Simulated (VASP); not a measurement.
# BaRhO3 (Pm-3m) in VASP: single point with r2SCAN

Aim: the single point of BaRhO3 with r2SCAN.

All numbers are computed with VASP 6.6.1; they aren't measurements. Logs are shortened: lines on timing, memory, paths and dates and some standing lists are left out, and cuts for length are marked.

## Step 1: The structure

Symmetry: Pm-3m, No. 221, cubic system. Conventional cell: a = 4.102 Å, b = 4.102 Å, c = 4.102 Å, α = 90.00°, β = 90.00°, γ = 90.00°. Ba (site symmetry m-3m) is surrounded by 12 O at 2.90 Å. Around Rh (site symmetry m-3m) lie 6 O at 2.05 Å. Around O (site symmetry 4/mmm) lie 2 Rh at 2.05 Å.

The cell was built by a generator and needn't be a form met in nature.

## Step 2: Single point, r2SCAN

Contents of POSCAR:

```
BaRhO3
1.0
    4.1019400000      0.0000000000      0.0000000000
    0.0000000000      4.1019400000      0.0000000000
    0.0000000000      0.0000000000      4.1019400000
Ba Rh O
1 1 3
Direct
    0.5000000000      0.5000000000      0.5000000000
    0.0000000000      0.0000000000      0.0000000000
    0.0000000000      0.5000000000      0.0000000000
    0.5000000000      0.0000000000      0.0000000000
    0.0000000000      0.0000000000      0.5000000000
```

Contents of INCAR.step1:

```
  ALGO = Normal
  EDIFF = 1E-4
  ENCUT = 520
  GGA = PE
  ISMEAR = -1
  ISYM = 0
  LASPH = T
  LCHARG = F
  LREAL = F
  LWAVE = T
  NBANDS = 30
  NELM = 60
  PREC = Accurate
  SIGMA = 0.1
```

Contents of INCAR.step2:

```
  ALGO = Normal
  EDIFF = 1E-6
  ENCUT = 520
  ISIF = 2
  ISMEAR = -1
  ISTART = 1
  ISYM = 0
  LASPH = T
  LCHARG = F
  LMIXTAU = T
  LREAL = F
  LWAVE = F
  METAGGA = R2SCAN
  NBANDS = 30
  NELM = 60
  PREC = Accurate
  SIGMA = 0.1
```

Contents of KPOINTS:

```
k-points
0
Gamma
  5 5 5
```

Potentials or basis: VASP PAW PBE potentials, release 64 (Ba_sv, Rh_pv, O).

On the command line:

```
$ cat potpaw_PBE.64/Ba_sv/POTCAR potpaw_PBE.64/Rh_pv/POTCAR potpaw_PBE.64/O/POTCAR > POTCAR
$ cp INCAR.step1 INCAR
$ mpirun -np 1 vasp_std > vasp.out
$ cp INCAR.step2 INCAR
$ mpirun -np 1 vasp_std > vasp.out
```

OUTCAR:

```text
EDIFF = 1E-6
   ENCUT = 520
   ISIF = 2
   ISMEAR = -1
   ISTART = 1
   ISYM = 0
   LASPH = T
   LREAL = F
   METAGGA = R2SCAN
   NELM = 60
   PREC = Accurate

 ion  position               nearest neighbor table
   1  0.500  0.500  0.500-   3 2.90   4 2.90   5 2.90   3 2.90   4 2.90   4 2.90   5 2.90   4 2.90
                             3 2.90   5 2.90   3 2.90   5 2.90   2 3.55   2 3.55   2 3.55   2 3.55
   2  0.000  0.000  0.000-   3 2.05   4 2.05   5 2.05   5 2.05   3 2.05   4 2.05   1 3.55   1 3.55
                             1 3.55   1 3.55   1 3.55   1 3.55   1 3.55   1 3.55
   3  0.000  0.500  0.000-   2 2.05   2 2.05   1 2.90   1 2.90   1 2.90   1 2.90
   4  0.500  0.000  0.000-   2 2.05   2 2.05   1 2.90   1 2.90   1 2.90   1 2.90
   5  0.000  0.000  0.500-   2 2.05   2 2.05   1 2.90   1 2.90   1 2.90   1 2.90

IMPORTANT INFORMATION: All symmetrisations will be switched off!
NOSYMM: (Re-)initialisation of all symmetry stuff for point group C_1.

----------------------------------------------------------------------------------------

                                     Primitive cell

  volume of cell :      69.0189

  direct lattice vectors                    reciprocal lattice vectors
     4.101940000  0.000000000  0.000000000     0.243787086  0.000000000  0.000000000
     0.000000000  4.101940000  0.000000000     0.000000000  0.243787086  0.000000000
     0.000000000  0.000000000  4.101940000     0.000000000  0.000000000  0.243787086

  length of vectors
     4.101940000  4.101940000  4.101940000     0.243787086  0.243787086  0.243787086

  position of ions in fractional coordinates (direct lattice)
     0.500000000  0.500000000  0.500000000
     0.000000000  0.000000000  0.000000000
     0.000000000  0.500000000  0.000000000
     0.500000000  0.000000000  0.000000000
     0.000000000  0.000000000  0.500000000

  ion indices of the primitive-cell ions
   primitive index   ion index
                 1           1
                 2           2
                 3           3
                 4           4
                 5           5

----------------------------------------------------------------------------------------

 KPOINTS: k-points

Automatic generation of k-mesh.
 Grid dimensions read from file:
 generate k-points for:    5    5    5

 Generating k-lattice:

  Cartesian coordinates                     Fractional coordinates (reciprocal lattice)
     0.048757417  0.000000000  0.000000000     0.200000000  0.000000000  0.000000000
[... 54 lines left out ...]
   LNONCOLLINEAR =      F non collinear calculations
   LSORBIT =      F    spin-orbit coupling
   LASPH  =      T    aspherical Exc in radial PAW
   ENCUT  =  520.0 eV  38.22 Ry    6.18 a.u.   7.63  7.63  7.63*2*pi/ulx,y,z
   NELM   =     60;   NELMIN=  2; NELMDL=  0     # of ELM steps
   EDIFF  = 0.1E-05   stopping-criterion for ELM
   LREAL  =      F    real-space projection
   EDIFFG = 0.1E-04   stopping-criterion for IOM
   NSW    =      0    number of steps for IOM
   IBRION =     -1    ionic relax: 0-MD 1-quasi-New 2-CG
   NFREE  =      0    steps in history (QN), initial steepest desc. (CG)
   ISIF   =      2    stress and relaxation
   ISYM   =      0    0-nonsym 1-usesym 2-fastsym
   POTIM  = 0.5000    time-step for ionic-motion
   TEBEG  =    0.0;   TEEND  =   0.0 temperature during run
   PSTRESS=    0.0 pullay stress
   NELECT =      43.0000    total number of electrons
   NUPDOWN=      -1.0000    fix difference up-down
   EMIN   =  10.00;   EMAX   =-10.00  energy-range for DOS
   EFERMI =   0.00;   METHOD = LEGACY
   ISMEAR =    -1;   SIGMA  =   0.10  broadening in eV -4-tet -1-fermi 0-gaus
   EFERMI_NEDOS =   21; number of points for ismear=-14 and -15
   IALGO  =     38    algorithm
   IMIX   =      4    mixing-type and parameters
     AMIX     =   0.40;   BMIX     =  1.00
     AMIX_MAG =   1.60;   BMIX_MAG =  1.00
  volume/ion in A,a.u.               =      13.80        93.15
  Fermi-wavevector in a.u.,A,eV,Ry     =   1.398218  2.642250 26.599590  1.955015
  Thomas-Fermi vector in A             =   2.521398
   LORBIT       =      0    0 simple, 1 ext, 2 COOP (PROOUT), +10 PAW based schemes
   METAGGA = R2SCAN    functional components
   LHFCALC =     F    Hartree Fock is set to
   AEXX    =    0.0000 exact exchange contribution
   IVDW    =     0    specifies the selected vdW correction
   LEPSILON=     F    determine dielectric tensor
   LRPA    =     F    only Hartree local field effects (RPA)
 non-spin polarized calculation
  energy-cutoff  :      520.00
  volume of cell :       69.02
 maximum number of plane-waves:      1876
   NGX = 15   NGY = 15   NGZ = 15

 number of electron      43.0000027 magnetization

 Free energy of the ion-electron system (eV)
  ---------------------------------------------------
  ext. energy  EPLUGINS =         0.00000000
  ---------------------------------------------------
  free energy    TOTEN  =       -77.14191973 eV

  energy without entropy =      -76.95584387  energy(sigma->0) =      -77.04888180

 E-fermi :   4.0067     XC(G=0): -11.8346

 val. band max:        3.9586114593   @ k =  -0.2000   0.4000   0.4000
 cond. band min:       4.0787812354   @ k =  -0.4000  -0.2000   0.4000
 fundamental gap:      0.1201697761
 Fermi energy:         4.0067476739

 k-point     1 :       0.0000    0.0000    0.0000
  band No.  band energies     occupation
      1     -44.8515      2.00000
      2     -44.8515      2.00000
      3     -44.8515      2.00000
      4     -22.4603      2.00000
      5     -14.9133      2.00000
      6     -14.2889      2.00000
[... 781 lines left out ...]
     29      12.9449      0.00000
     30      14.1798      0.00000

 [... further k-points ...]
[... 5 lines left out ...]
  --------------------------------------------------------------------------------------
  -------------------------------------------------------------------------------------
  Total       -3.3573451     -3.3573078     -3.3576183     -0.0000000     -0.0000000     -0.0000001
  in kB      -77.9360974    -77.9352306    -77.9424395     -0.0000002     -0.0000005     -0.0000016
  external PRESSURE =     -77.9379225 kB  Pullay stress =       0.0000000 kB

 VOLUME and BASIS-vectors are now :
 -----------------------------------------------------------------------------
  energy-cutoff  :      520.00
  volume of cell :       69.02
      direct lattice vectors                 reciprocal lattice vectors
     4.101940000  0.000000000  0.000000000     0.243787086  0.000000000  0.000000000
     0.000000000  4.101940000  0.000000000     0.000000000  0.243787086  0.000000000
     0.000000000  0.000000000  4.101940000     0.000000000  0.000000000  0.243787086

 POSITION                                       TOTAL-FORCE (eV/Angst)
 -----------------------------------------------------------------------------------
      2.05097      2.05097      2.05097        -0.000000     -0.000000     -0.000000
      0.00000      0.00000      0.00000         0.000001      0.000000      0.000000
      0.00000      2.05097      0.00000         0.000003     -0.000000      0.000000
      2.05097      0.00000      0.00000        -0.000003     -0.000000      0.000000
      0.00000      0.00000      2.05097        -0.000000     -0.000000     -0.000000
 -----------------------------------------------------------------------------------
    total drift:                               -0.000000      0.000000      0.000000

  FREE ENERGIE OF THE ION-ELECTRON SYSTEM (eV)
  ---------------------------------------------------
  free  energy   TOTEN  =       -77.1419197257 eV

  energy  without entropy=      -76.9558438723  energy(sigma->0) =      -77.04888180
```

OUTCAR.step1:

```text
EDIFF = 1E-4
   ENCUT = 520
   GGA = PE
   ISMEAR = -1
   ISYM = 0
[... 988 lines left out ...]
      0.00000      0.00000      0.00000         0.000001      0.000002      0.000004
      0.00000      2.05097      0.00000        -0.000001     -0.000001      0.000000
      2.05097      0.00000      0.00000         0.000001     -0.000001     -0.000000
      0.00000      0.00000      2.05097         0.000001      0.000001     -0.000001
 -----------------------------------------------------------------------------------
    total drift:                                0.000010      0.000008      0.000003

  FREE ENERGIE OF THE ION-ELECTRON SYSTEM (eV)
  ---------------------------------------------------
  free  energy   TOTEN  =       -31.6947674190 eV

  energy  without entropy=      -31.4720107031  energy(sigma->0) =      -31.58338906
```

It took 3 min on 1 thread of Intel Xeon Platinum 8488C (Sapphire Rapids), shared host; peak memory 0.27 GiB.

Results:

```
Free energy            : -77.1419 eV
Pressure               : -7.8 GPa
Band gap on the k mesh : none (metal or under the smearing width)
```

Caveat: the PAW data sets were made with another functional, which shifts forces and pressure a little; an odd number of electrons without spin polarisation forces a metal; a magnetic or distorted state may lie lower. The run has no spin-orbit coupling, so splittings on Ba are missing.
